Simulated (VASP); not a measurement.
Given:

```cif
data_I2Pb
_chemical_formula_sum 'Pb1 I2'
_space_group_name_H-M_alt 'P-3m1'
_space_group_IT_number 164
_space_group_name_Hall '-P 3 2"'
_cell_length_a 4.53876
_cell_length_b 4.53876
_cell_length_c 7.03208
_cell_angle_alpha 90.000
_cell_angle_beta 90.000
_cell_angle_gamma 120.000
loop_
_atom_site_label
_atom_site_type_symbol
_atom_site_symmetry_multiplicity
_atom_site_Wyckoff_symbol
_atom_site_fract_x
_atom_site_fract_y
_atom_site_fract_z
_atom_site_occupancy
Pb1 Pb 1 a 0.00000 0.00000 0.00000 1
I1 I 2 d 0.33333 0.66667 0.26557 1
```

Method: PBEsol GGA, VASP's PBE PAW potentials (set 64) (plane waves; VASP 6.6.1). Run with 480 eV cut-off, 6×6×4 Γ-centred mesh, Gaussian smearing of 0.050 eV, potentials Pb_d I, without spin–orbit coupling, which would lower the gaps of this lead compound markedly.

Without a dispersion term in the relaxation, distances and binding between the weakly bound layers, chains or molecules are unreliable, and so is what depends on them.

Each relaxation starts from this cell; other phases were not tried.

Question: The cell is relaxed at 2 GPa. What happens?

Answer: The volume per atom goes from 41.82 to 37.36 Å³ (-10.7 %), and the cell becomes a = 4.3938 Å, b = 4.3938 Å, c = 6.7043 Å, α = 90.00°, β = 90.00°, γ = 120.00°, space group P-3m1. The gap on the mesh goes from 2.13 to 1.87 eV.

Question: The cell is relaxed at 15 GPa. What happens?

Answer: The volume per atom goes from 41.82 to 28.46 Å³ (-31.9 %), and the cell becomes a = 3.848 Å, b = 3.848 Å, c = 6.660 Å, α = 90.00°, β = 90.00°, γ = 120.00°, space group P-3m1. The gap on the mesh, 2.13 eV at the start, closes.

Failed runs are left out, and for metals the shear rows, which the mesh's noise covers.

The compound is PbI2 in the 1T layered structure.
